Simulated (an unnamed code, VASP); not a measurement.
# Two plane-wave programs on CoPd2SO6

File INCAR:

```
PREC = Accurate ; ENCUT = 520
EDIFF = 1E-6 ; ISMEAR = -1
SIGMA = 0.1 ; LREAL = False
LASPH = True ; NELM = 60
ALGO = Fast ; ISIF = 2
LWAVE = False ; LCHARG = False
GGA = PE ; NBANDS = 46
```

File KPOINTS:

```
regular mesh
0
Gamma
  8 8 8
```

File POSCAR:

```
CoPd2SO6
1.0
    0.0000000000      3.6197450000      3.6197450000
    3.6197450000      0.0000000000      3.6197450000
    3.6197450000      3.6197450000      0.0000000000
Pd Co O S
2 1 6 1
Direct
    0.2500000000      0.2500000000      0.2500000000
    0.7500000000      0.7500000000      0.7500000000
    0.0000000000      0.0000000000      0.0000000000
    0.7375000000      0.2625000000      0.2625000000
    0.2625000000      0.7375000000      0.2625000000
    0.2625000000      0.7375000000      0.7375000000
    0.7375000000      0.2625000000      0.7375000000
    0.2625000000      0.2625000000      0.7375000000
    0.7375000000      0.7375000000      0.2625000000
    0.5000000000      0.5000000000      0.5000000000
```

Input for the unnamed code:

```yaml
crystal:
  lattice:
    - [0.0, 3.619745, 3.619745]
    - [3.619745, 0.0, 3.619745]
    - [3.619745, 3.619745, 0.0]
  atoms:
    - { symbol: Pd, position: [0.25, 0.25, 0.25] }
    - { symbol: Pd, position: [0.75, 0.75, 0.75] }
    - { symbol: Co, position: [0.0, 0.0, 0.0] }
    - { symbol: O, position: [0.7375, 0.2625, 0.2625] }
    - { symbol: O, position: [0.2625, 0.7375, 0.2625] }
    - { symbol: O, position: [0.2625, 0.7375, 0.7375] }
    - { symbol: O, position: [0.7375, 0.2625, 0.7375] }
    - { symbol: O, position: [0.2625, 0.2625, 0.7375] }
    - { symbol: O, position: [0.7375, 0.7375, 0.2625] }
    - { symbol: S, position: [0.5, 0.5, 0.5] }
  symmetry: { tolerance: 0.0003 }
kpoints:
  mp_grid: { grid: [8, 8, 8], shift: [0, 0, 0] }
  band_path:
    path:
      - [0.0, 0.0, 0.0]
      - [0.5, 0.0, 0.5]
      - [0.625, 0.25, 0.625]
      - [0.375, 0.375, 0.75]
      - [0.0, 0.0, 0.0]
      - [0.5, 0.5, 0.5]
      - [0.5, 0.25, 0.75]
      - [0.5, 0.0, 0.5]
    npoints: 8
magnetization:
  spin_polarized: false
scf:
  occupations: { method: fermi_dirac }
  lower_state_search: "off"
  max_iter: 200
hamiltonian:
  pseudopotentials: { kind: paw }
  xc: pbe
basis:
  ecutwfc: 420
  fft_grid_basis: typed
output:
  forces: true
  stress: true
  eigenvalues: true
  bader: true
  populations: true
  elf: true
  write_potential: true
  volumetric_format: npy
  dos:
    e_range: [-12, 8]
    de: 0.05
    projected: { site_lists: { Co: [Co], O: [O], Pd: [Pd], S: [S] } }
checkpoint:
  read: saved_state
```

Alike in both runs: task single point; functional PBE; k mesh 8 × 8 × 8; no spin polarisation.

```csv
,VASP,unnamed code
version,VASP 6.6.1,unnamed code
potentials or method,"VASP PAW PBE potentials, release 64 (Pd, Co, O, S)",PAW plane waves
plane-wave cutoff (eV),520,420
occupations,"fermi-dirac, width 0.1 eV",fermi-dirac
valence electrons in the cell,71,95
```

VASP gave:

| Quantity | Value |
| --- | --- |
| pressure (GPa) | 7.1 |
| rms of the force components (eV/Å) | 0.363 |

Estimate the unnamed code's values.

pressure (GPa): 7.5; rms of the force components (eV/Å): 0.342.

Atom by atom the forces differ by 0.022 eV/Å (rms over components). The two sets of potentials don't hold the same shells in valence.

Caveats: an odd number of electrons without spin polarisation forces a metal; a magnetic or distorted state may lie lower; the run has no spin polarisation; semilocal functionals often make such compounds metallic where correlation or magnetic order opens a gap, which also shifts bond lengths. Spin polarisation is off, so any magnetic state and its effect on volume and gap are missing. With open d or f shells a metallic result of PBE can be an artefact of self-interaction; +U or a hybrid may open a gap.
